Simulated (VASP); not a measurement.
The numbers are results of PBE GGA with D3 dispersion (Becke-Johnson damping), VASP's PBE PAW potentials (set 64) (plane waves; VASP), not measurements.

Input for VASP

**POSCAR**
```
Ge(111) with 4 NH2
1
    8.1458700000     0.0000000000     0.0000000000
   -4.0729350000     7.0545300000     0.0000000000
    0.0000000000     0.0000000000    29.7279970000
Ge H N
32 12 4
Direct
  0.0000322260   0.0000142888   0.3057938252
  0.1666493472   0.3333292039   0.3331066673
  0.1667121612   0.3333548820   0.4170571034
  0.3333142444   0.1666820569   0.4453641941
  0.3333780062   0.1666798275   0.5291137370
  0.0001209985   0.0002015861   0.5572110709
  0.0001585465   0.0001200133   0.6410534290
  0.1642873550   0.3323667485   0.6661973115
  0.0000322260   0.5000142888   0.3057938252
  0.1666493472   0.8333292039   0.3331066673
  0.1667121612   0.8333548820   0.4170571034
  0.3333142444   0.6666820569   0.4453641941
  0.3333780062   0.6666798275   0.5291137370
  0.0001209985   0.5002015861   0.5572110709
  0.0001585465   0.5001200133   0.6410534290
  0.1642873550   0.8323667485   0.6661973115
  0.5000322260   0.0000142888   0.3057938252
  0.6666493472   0.3333292039   0.3331066673
  0.6667121612   0.3333548820   0.4170571034
  0.8333142444   0.1666820569   0.4453641941
  0.8333780062   0.1666798275   0.5291137370
  0.5001209985   0.0002015861   0.5572110709
  0.5001585465   0.0001200133   0.6410534290
  0.6642873550   0.3323667485   0.6661973115
  0.5000322260   0.5000142888   0.3057938252
  0.6666493472   0.8333292039   0.3331066673
  0.6667121612   0.8333548820   0.4170571034
  0.8333142444   0.6666820569   0.4453641941
  0.8333780062   0.6666798275   0.5291137370
  0.5001209985   0.5002015861   0.5572110709
  0.5001585465   0.5001200133   0.6410534290
  0.6642873550   0.8323667485   0.6661973115
  0.9999912458   0.9999968838   0.2527278277
  0.9999912458   0.4999968838   0.2527278277
  0.4999912458   0.9999968838   0.2527278277
  0.4999912458   0.4999968838   0.2527278277
  0.1211557660   0.9173395327   0.7472216266
  0.0938324733   0.7019265502   0.7472206043
  0.1211557660   0.4173395327   0.7472216266
  0.0938324733   0.2019265502   0.7472206043
  0.6211557660   0.9173395327   0.7472216266
  0.5938324733   0.7019265502   0.7472206043
  0.6211557660   0.4173395327   0.7472216266
  0.5938324733   0.2019265502   0.7472206043
  0.1721286298   0.8353814263   0.7339416031
  0.1721286298   0.3353814263   0.7339416031
  0.6721286298   0.8353814263   0.7339416031
  0.6721286298   0.3353814263   0.7339416031
```

**INCAR**
```
! general
SYSTEM   =  Ge(111) with 4 NH2
PREC     =  Normal
ENCUT    =  450
LREAL    =  Auto   ! projection in real space or not
LASPH    =  T   ! aspherical one-centre terms
SYMPREC  =  1E-4

! electronic loop
EDIFF    =  1E-6   ! SCF stop (eV)
NELM     =  100
NELMIN   =  4
ALGO     =  Normal
LMAXMIX  =  4   ! l cut-off of mixed one-centre charges

! smearing
ISMEAR   =  0   ! Gaussian
SIGMA    =  0.05   ! width (eV)

! functional
GGA      =  PE   ! PBE
IVDW     =  12

! output
LWAVE    =  F
LCHARG   =  F
LORBIT   =  11
LVHAR    =  T

! other
LDIPOL   =  T
IDIPOL   =  3
DIPOL    =  0.5 0.5 0.5
```

KPOINTS:
```
Automatic
0
Gamma
 4 4 1
```

POTCAR, in this order: Ge H N (PBE.64 set). Program: vasp_std. Read from the step before: WAVECAR.

The resulting files:

**OUTCAR**
```
 ion  position               nearest neighbor table
   1  0.000  0.000  0.306-  33 1.58  10 2.49   2 2.49  26 2.49
   2  0.167  0.333  0.333-   9 2.49   1 2.49  25 2.49   3 2.50
   3  0.167  0.333  0.417-   2 2.50   4 2.50  12 2.50  20 2.50
   4  0.333  0.167  0.445-   5 2.49   3 2.50  11 2.50  19 2.50
   5  0.333  0.167  0.529-   4 2.49  22 2.49   6 2.49  30 2.50
   6  0.000  0.000  0.557-   7 2.49  21 2.49   5 2.49  29 2.50
   7  0.000  0.000  0.641-  16 2.46   8 2.46  32 2.48   6 2.49
   8  0.164  0.332  0.666-  46 2.01  15 2.46   7 2.46  31 2.48
   9  0.000  0.500  0.306-  34 1.58   2 2.49  10 2.49  18 2.49
  10  0.167  0.833  0.333-   1 2.49   9 2.49  17 2.49  11 2.50
  11  0.167  0.833  0.417-  10 2.50  12 2.50   4 2.50  28 2.50
  12  0.333  0.667  0.445-  13 2.49  11 2.50   3 2.50  27 2.50
  13  0.333  0.667  0.529-  12 2.49  30 2.49  14 2.49  22 2.50
  14  0.000  0.500  0.557-  15 2.49  29 2.49  13 2.49  21 2.50
  15  0.000  0.500  0.641-   8 2.46  16 2.46  24 2.48  14 2.49
  16  0.164  0.832  0.666-  45 2.01   7 2.46  15 2.46  23 2.48
  17  0.500  0.000  0.306-  35 1.58  26 2.49  18 2.49  10 2.49
  18  0.667  0.333  0.333-  25 2.49  17 2.49   9 2.49  19 2.50
  19  0.667  0.333  0.417-  18 2.50  20 2.50  28 2.50   4 2.50
  20  0.833  0.167  0.445-  21 2.49  19 2.50  27 2.50   3 2.50
  21  0.833  0.167  0.529-  20 2.49   6 2.49  22 2.49  14 2.50
  22  0.500  0.000  0.557-  23 2.49   5 2.49  21 2.49  13 2.50
  23  0.500  0.000  0.641-  32 2.46  24 2.46  16 2.48  22 2.49
  24  0.664  0.332  0.666-  48 2.01  31 2.46  23 2.46  15 2.48
...
```

OSZICAR:
```
       N       E                     dE             d eps       ncg     rms          rms(c)
DAV:   1    -0.218027416076E+03   -0.21803E+03   -0.96348E-05  2448   0.304E-02    0.154E-02
DAV:   2    -0.218027405216E+03    0.10860E-04   -0.42207E-05  2512   0.292E-02    0.313E-03
DAV:   3    -0.218027405443E+03   -0.22641E-06   -0.69987E-06  2408   0.836E-03    0.138E-03
DAV:   4    -0.218027405446E+03   -0.34379E-08   -0.10302E-06  1344   0.360E-03
   1 F= -.22651825E+03 E0= -.22651768E+03  d E =-.114050E-02
```

File OUTCAR:
```
------------------------ aborting loop because EDIFF is reached ----------------------------------------
 Edisp (eV)   -8.49085
  FORCE on cell =-STRESS in cart. coord.  units (eV):
  Direction    XX          YY          ZZ          XY          YZ          ZX
  --------------------------------------------------------------------------------------
  Total      -6.31991    -6.31792   -19.64576    -0.98791    -0.00304     0.88773
  in kB      -5.92721    -5.92535   -18.42503    -0.92653    -0.00285     0.83257
  external pressure =      -10.09 kB  Pullay stress =        0.00 kB
  volume of cell :     1708.33
      direct lattice vectors                 reciprocal lattice vectors
     8.145870000  0.000000000  0.000000000     0.122761596  0.070876444  0.000000000
    -4.072935000  7.054530000  0.000000000     0.000000000  0.141752888  0.000000000
     0.000000000  0.000000000 29.727997000     0.000000000  0.000000000  0.033638324
 POSITION                                       TOTAL-FORCE (eV/Angst)
 -----------------------------------------------------------------------------------
      0.00020      0.00010      9.09064        -0.000219      0.000179      0.105040
     -0.00012      2.35148      9.90259         0.000661      0.000406     -0.016381
      0.00028      2.35166     12.39827         0.000063      0.001842     -0.015366
      2.03625      1.17586     13.23979        -0.000099      0.001404     -0.049022
      2.03678      1.17585     15.72949         0.004436      0.012898     -0.019959
      0.00016      0.00142     16.56477         0.003216     -0.000168     -0.062032
      0.00080      0.00085     19.05723        -0.165447     -0.073391     -0.237977
     -0.01544      2.34469     19.80471         0.056829      0.024577      1.673119
     -2.03626      3.52737      9.09064        -0.000219      0.000179      0.105040
     -2.03659      5.87875      9.90259         0.000661      0.000406     -0.016381
     -2.03618      5.87893     12.39827         0.000063      0.001842     -0.015366
     -0.00022      4.70313     13.23979        -0.000099      0.001404     -0.049022
      0.00031      4.70311     15.72949         0.004436      0.012898     -0.019959
     -2.03630      3.52869     16.56477         0.003216     -0.000168     -0.062032
     -2.03566      3.52811     19.05723        -0.165447     -0.073391     -0.237977
     -2.05191      5.87196     19.80471         0.056829      0.024577      1.673119
      4.07314      0.00010      9.09064        -0.000219      0.000179      0.105040
      4.07281      2.35148      9.90259         0.000661      0.000406     -0.016381
      4.07322      2.35166     12.39827         0.000063      0.001842     -0.015366
      6.10918      1.17586     13.23979        -0.000099      0.001404     -0.049022
      6.10971      1.17585     15.72949         0.004436      0.012898     -0.019959
      4.07310      0.00142     16.56477         0.003216     -0.000168     -0.062032
      4.07374      0.00085     19.05723        -0.165447     -0.073391     -0.237977
      4.05749      2.34469     19.80471         0.056829      0.024577      1.673119
      2.03667      3.52737      9.09064        -0.000219      0.000179      0.105040
      2.03634      5.87875      9.90259         0.000661      0.000406     -0.016381
      2.03675      5.87893     12.39827         0.000063      0.001842     -0.015366
      4.07272      4.70313     13.23979        -0.000099      0.001404     -0.049022
      4.07325      4.70311     15.72949         0.004436      0.012898     -0.019959
      2.03663      3.52869     16.56477         0.003216     -0.000168     -0.062032
      2.03727      3.52811     19.05723        -0.165447     -0.073391     -0.237977
      2.02102      5.87196     19.80471         0.056829      0.024577      1.673119
      4.07288      7.05451      7.51309        -0.000702     -0.000414      0.128070
      6.10934      3.52724      7.51309        -0.000702     -0.000414      0.128070
     -0.00006      7.05451      7.51309        -0.000702     -0.000414      0.128070
      2.03641      3.52724      7.51309        -0.000702     -0.000414      0.128070
     -2.74935      6.47140     22.21340        -0.026525     -0.173401     -0.194591
     -2.09455      4.95176     22.21337        -0.185627      0.066529     -0.200166
     -0.71288      2.94413     22.21340        -0.026525     -0.173401     -0.194591
     -0.05809      1.42450     22.21337        -0.185627      0.066529     -0.200166
      1.32359      6.47140     22.21340        -0.026525     -0.173401     -0.194591
      1.97838      4.95176     22.21337        -0.185627      0.066529     -0.200166
      3.36006      2.94413     22.21340        -0.026525     -0.173401     -0.194591
      4.01485      1.42450     22.21337        -0.185627      0.066529     -0.200166
     -2.00032      5.89322     21.81861         0.313414      0.139540     -1.110734
      0.03615      2.36596     21.81861         0.313414      0.139540     -1.110734
      2.07262      5.89322     21.81861         0.313414      0.139540     -1.110734
      4.10909      2.36596     21.81861         0.313414      0.139540     -1.110734
 -----------------------------------------------------------------------------------
    total drift:                               -0.011200     -0.000302      0.378756
  FREE ENERGIE OF THE ION-ELECTRON SYSTEM (eV)
  ---------------------------------------------------
  free  energy   TOTEN  =      -226.5182521455 eV

  energy  without entropy=     -226.5171116419  energy(sigma->0) =     -226.51768189

 total charge

# of ion       s       p       d       tot
------------------------------------------
    1        1.109   1.275   0.066   2.451
    2        1.123   1.228   0.054   2.405
    3        1.130   1.211   0.054   2.395
    4        1.132   1.209   0.055   2.396
    5        1.132   1.210   0.055   2.397
    6        1.131   1.213   0.055   2.399
    7        1.133   1.250   0.054   2.438
    8        1.111   1.184   0.089   2.384
    9        1.109   1.275   0.066   2.451
   10        1.123   1.228   0.054   2.405
   11        1.130   1.211   0.054   2.395
   12        1.132   1.209   0.055   2.396
   13        1.132   1.210   0.055   2.397
   14        1.131   1.213   0.055   2.399
   15        1.133   1.250   0.054   2.438
   16        1.111   1.184   0.089   2.384
   17        1.109   1.275   0.066   2.451
   18        1.123   1.228   0.054   2.405
   19        1.130   1.211   0.054   2.395
   20        1.132   1.209   0.055   2.396
   21        1.132   1.210   0.055   2.397
   22        1.131   1.213   0.055   2.399
   23        1.133   1.250   0.054   2.438
   24        1.111   1.184   0.089   2.384
   25        1.109   1.275   0.066   2.451
   26        1.123   1.228   0.054   2.405
   27        1.130   1.211   0.054   2.395
   28        1.132   1.209   0.055   2.396
   29        1.132   1.210   0.055   2.397
   30        1.131   1.213   0.055   2.399
   31        1.133   1.250   0.054   2.438
   32        1.111   1.184   0.089   2.384
   33        0.524   0.011   0.000   0.535
   34        0.524   0.011   0.000   0.535
   35        0.524   0.011   0.000   0.535
...
```
(Selected blocks of OUTCAR.)

This is a single-point run with a converged electronic loop; the atoms were not relaxed at this level, and forces of up to 1.67 eV/Å remain, largest on the top Ge atoms and the N atoms bound to them.  At this cut-off the stress carries a Pulay error, which pulls relaxed volumes low.

The cell is a thin slab with vacuum, built from Ge (diamond).
